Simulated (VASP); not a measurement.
Wanted: the native input for a VASP 6.6.1 run.

| Property | Result |
| --- | --- |
| Task | single point |
| Functional | PBE |
| Dispersion | D3(BJ) |
| Potentials or basis | VASP PAW PBE potentials, release 64 (Nb_sv, S, Se) |
| Cutoff | 520 eV |
| k mesh | 15 × 15 × 1 |
| Occupations | gaussian, width 0.1 eV |
| Spin | no spin polarisation |
| Dipole correction | yes |
| Further INCAR settings | ALGO = Fast; EDIFF = 1e-07; NBANDS = 20 |

The structure of NbSeS lies in POSCAR:

```
NbSeS
1.0
    3.3773692121      0.0000000000      0.0000000000
   -1.6886846060      2.9248875357      0.0000000000
    0.0000000000      0.0000000000     32.0000000000
Nb S Se
1 1 1
Direct
    0.0000000000      0.0000000000      0.5023659262
    0.3333333333      0.6666666667      0.5494843951
    0.3333333333      0.6666666667      0.4481496787
```

The cell was built by a generator and needn't be a form met in nature.

These files were run (other wordings do the same):

INCAR

```
ALGO     = Fast           # electronic algorithm
DIPOL    = 0.5 0.5 0.500
EDIFF    = 1E-7           # SCF threshold, eV
ENCUT    = 520            # plane-wave cutoff, eV
GGA      = PE             # functional
IDIPOL   = 3            
ISIF     = 2              # what is computed and relaxed
ISMEAR   = 0              # smearing method
IVDW     = 12             # dispersion correction
LASPH    = T              # aspherical terms in the spheres
LCHARG   = T              # write CHGCAR
LDIPOL   = T            
LELF     = T              # ELF
LREAL    = F              # projectors in reciprocal space
LVACPOTAV= T            
LVHAR    = T            
LWAVE    = F              # write WAVECAR
NBANDS   = 20             # bands
NELM     = 80             # most SCF steps
PREC     = Accurate       # precision mode
SIGMA    = 0.1            # smearing width, eV
```

KPOINTS

```
k-points
0
Gamma
  15 15 1
```

Potentials or basis: VASP PAW PBE potentials, release 64 (Nb_sv, S, Se).

The run is started by

```sh
$ cat potpaw_PBE.64/Nb_sv/POTCAR potpaw_PBE.64/S/POTCAR potpaw_PBE.64/Se/POTCAR > POTCAR
$ mpirun -np 1 vasp_std > vasp.out
```

Results of the run:

```
Largest force                   : 0.024 eV/Å
Band gap on the k mesh          : none (metal or under the smearing width)
Dispersion energy per atom      : -0.320 eV
Work function of the upper face : 5.82 eV
Work function of the lower face : 5.60 eV
```

It took 9.8 min on 1 thread of Intel(R) Xeon(R) Platinum 8259CL CPU @ 2.50GHz (Skylake/Cascade Lake), on a shared host, peak memory 0.54 GiB.
